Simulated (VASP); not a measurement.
Computed with PBEsol GGA, VASP's PBE PAW potentials (set 64) (plane waves; VASP).

The input files of a VASP run:

**INCAR**
```
ALGO = Normal
EDIFF = 1E-6
ENCUT = 300
GGA = PS
ISIF = 2
ISMEAR = 0
LASPH = .TRUE.
LCHARG = .FALSE.
LREAL = .FALSE.
LWAVE = .FALSE.
NELM = 100
PREC = Accurate
SIGMA = 0.136
SYSTEM = K
```

KPOINTS:
```
Automatic mesh
0
Gamma
7 7 7
0 0 0
```

**POSCAR**
```
K
1
    0.0000000000     3.3918750000     3.3918750000
    3.3918750000     0.0000000000     3.3918750000
    3.3918750000     3.3918750000     0.0000000000
K
1
Direct
  0.0000000000   0.0000000000   0.0000000000
```

POTCAR, in this order: K_sv (PBE.64 set). Program: vasp_std.

Output

### OUTCAR
```
 ion  position               nearest neighbor table
   1  0.000  0.000  0.000-
  LATTYP: Found a face centered cubic cell.
 ALAT       =     6.7837500000
 Subroutine PRICEL returns:
 Original cell was already a primitive cell.
 Subroutine GETGRP returns: Found 48 space group operations
The static configuration has the point symmetry O_h .
The dynamic configuration has the point symmetry O_h .
 Subroutine INISYM returns: Found 48 space group operations
 Subroutine IBZKPT returns following result:
 Found     20 irreducible k-points:

 Following reciprocal coordinates:
            Coordinates               Weight
  0.000000  0.000000  0.000000      1.000000
  0.142857  0.000000  0.000000      8.000000
  0.285714  0.000000  0.000000      8.000000
  0.428571  0.000000  0.000000      8.000000
  0.142857  0.142857  0.000000      6.000000
  0.285714  0.142857  0.000000     24.000000
  0.428571  0.142857  0.000000     24.000000
 -0.428571  0.142857  0.000000     24.000000
 -0.285714  0.142857  0.000000     24.000000
 -0.142857  0.142857  0.000000     12.000000
  0.285714  0.285714  0.000000      6.000000
  0.428571  0.285714  0.000000     24.000000
 -0.428571  0.285714  0.000000     24.000000
 -0.285714  0.285714  0.000000     12.000000
  0.428571  0.428571  0.000000      6.000000
 -0.428571  0.428571  0.000000     12.000000
  0.428571  0.285714  0.142857     24.000000
 -0.428571  0.285714  0.142857     48.000000
 -0.428571  0.428571  0.142857     24.000000
 -0.285714  0.428571  0.142857     24.000000
   k-points           NKPTS =     20   k-points in BZ     NKDIM =     20   number of bands    NBANDS=      8
   number of dos      NEDOS =    301   number of ions     NIONS =      1
   total plane-waves  NPLWV =  21952
   dimension x,y,z NGX =    28 NGY =   28 NGZ =   28
   dimension x,y,z NGXF=    56 NGYF=   56 NGZF=   56
...
```

File OSZICAR:
```
       N       E                     dE             d eps       ncg     rms          rms(c)
DAV:   1     0.276951657990E+02    0.27695E+02   -0.26785E+03   336   0.546E+02
DAV:   2    -0.495533655374E+00   -0.28191E+02   -0.28141E+02   344   0.164E+02
DAV:   3    -0.112274698219E+01   -0.62721E+00   -0.62660E+00   488   0.225E+01
DAV:   4    -0.114130892088E+01   -0.18562E-01   -0.18550E-01   480   0.279E+00
DAV:   5    -0.114150545928E+01   -0.19654E-03   -0.19653E-03   560   0.243E-01    0.194E+00
DAV:   6    -0.113999722912E+01    0.15082E-02   -0.28090E-03   456   0.408E-01    0.124E+00
DAV:   7    -0.113963495405E+01    0.36228E-03   -0.59952E-03   432   0.562E-01    0.743E-02
DAV:   8    -0.113966777655E+01   -0.32823E-04   -0.47222E-04   512   0.277E-01    0.293E-02
DAV:   9    -0.113967748276E+01   -0.97062E-05   -0.17647E-05   456   0.358E-02    0.200E-02
DAV:  10    -0.113967796448E+01   -0.48172E-06   -0.19366E-06   480   0.132E-02
   1 F= -.11396780E+01 E0= -.11384108E+01  d E =-.253432E-02
```

OUTCAR:
```
------------------------ aborting loop because EDIFF is reached ----------------------------------------
  FORCE on cell =-STRESS in cart. coord.  units (eV):
  Direction    XX          YY          ZZ          XY          YZ          ZX
  --------------------------------------------------------------------------------------
  Total       -0.1967811     -0.1967811     -0.1967811      0.0000000      0.0000000     -0.0000000
  in kB       -4.0396559     -4.0396559     -4.0396559      0.0000000      0.0000000     -0.0000000
  external PRESSURE =      -4.0396559 kB  Pullay stress =       0.0000000 kB
  volume of cell :       78.05
      direct lattice vectors                 reciprocal lattice vectors
     0.000000000  3.391875000  3.391875000    -0.147411093  0.147411093  0.147411093
     3.391875000  0.000000000  3.391875000     0.147411093 -0.147411093  0.147411093
     3.391875000  3.391875000  0.000000000     0.147411093  0.147411093 -0.147411093
 POSITION                                       TOTAL-FORCE (eV/Angst)
 -----------------------------------------------------------------------------------
      0.00000      0.00000      0.00000        -0.000000     -0.000000     -0.000000
 -----------------------------------------------------------------------------------
    total drift:                               -0.000000     -0.000000     -0.000000
  FREE ENERGIE OF THE ION-ELECTRON SYSTEM (eV)
  ---------------------------------------------------
  free  energy   TOTEN  =        -1.1396779645 eV

  energy  without entropy=       -1.1371436422  energy(sigma->0) =       -1.13841080
```
(Selected blocks of OUTCAR.)

### OUTCAR
```
 val. band max:       -0.4648507461   @ k =   0.4286   0.2857   0.0000

 cond. band min:      -0.1462920838   @ k =  -0.2857   0.2857   0.0000


 Fermi energy:        -0.2242526768

 k-point     1 :       0.0000    0.0000    0.0000
  band No.  band energies     occupation
      1     -32.3201      2.00000
      2     -15.8325      2.00000
      3     -15.8325      2.00000
      4     -15.8325      2.00000
      5      -2.3643      2.00000
      6       3.8660      0.00000
      7       3.8660      0.00000
      8       3.8660      0.00000

 k-point     2 :       0.1429    0.0000    0.0000
  band No.  band energies     occupation
      1     -32.3195      2.00000
      2     -15.8426      2.00000
      3     -15.8338      2.00000
      4     -15.8338      2.00000
      5      -2.1370      2.00000
      6       3.2647      0.00000
      7       3.9357      0.00000
      8       3.9357      0.00000

 k-point     3 :       0.2857    0.0000    0.0000
  band No.  band energies     occupation
      1     -32.3183      2.00000
      2     -15.8656      2.00000
      3     -15.8370      2.00000
      4     -15.8370      2.00000
      5      -1.4810      2.00000
      6       2.0886      0.00000
      7       3.8716      0.00000
      8       3.8716      0.00000

 k-point     4 :       0.4286    0.0000    0.0000
  band No.  band energies     occupation
      1     -32.3174      2.00000
      2     -15.8840      2.00000
      3     -15.8395      2.00000
      4     -15.8395      2.00000
      5      -0.4757      1.99106
      6       0.7844      0.00000
      7       3.6866      0.00000
      8       3.6866      0.00000

 k-point     5 :       0.1429    0.1429    0.0000
  band No.  band energies     occupation
      1     -32.3193      2.00000
      2     -15.8424      2.00000
      3     -15.8362      2.00000
      4     -15.8362      2.00000
      5      -2.0618      2.00000
      6       3.3120      0.00000
      7       3.8927      0.00000
...
```

At this cut-off the stress carries a Pulay error, which pulls relaxed volumes low.

The structure comes from a computed database's K entry (Fm-3m); how it stands against other phases isn't given here. The cell was not relaxed at this level. K is a metal here: the space between the printed "val. band max" and "cond. band min" comes from the coarse 7×7×7 mesh and isn't a band gap. The run is one of a series of settings (GGA = PS, POTCAR K_sv (PBE.64 set) against the base run), some of them coarse on purpose.
